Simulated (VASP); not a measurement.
Consider the following.

```xyz
2
Lattice="0.0000 2.0277 2.0277 2.0277 0.0000 2.0277 2.0277 2.0277 0.0000" Properties=species:S:1:pos:R:3 pbc="T T T"
Li     0.0000     0.0000     0.0000
F      2.0777     2.0277     2.0277
```

Method: PBE GGA, VASP's PBE PAW potentials (set 64) (plane waves; VASP 6.6.1). Run with 600 eV cut-off, 10×10×10 Γ-centred mesh, Gaussian smearing of 0.050 eV, potentials Li_sv F.

Question: Give the force on each atom (eV/Å).

Answer: 
| atom | Fx | Fy | Fz |
|---|---|---|---|
| Li1 | 0.076 | 0.000 | 0.000 |
| F2 | -0.076 | 0.000 | 0.000 |

Question: Give the stress tensor in GPa (positive for a compressed cell).

Answer: 
```
 0.19   0.00   0.00
 0.00  -0.16   0.00
 0.00   0.00  -0.16
```
The pressure is its mean diagonal, -0.05 GPa.

The compound is LiF in the rock salt structure. This cell was strained or had an atom moved on purpose.
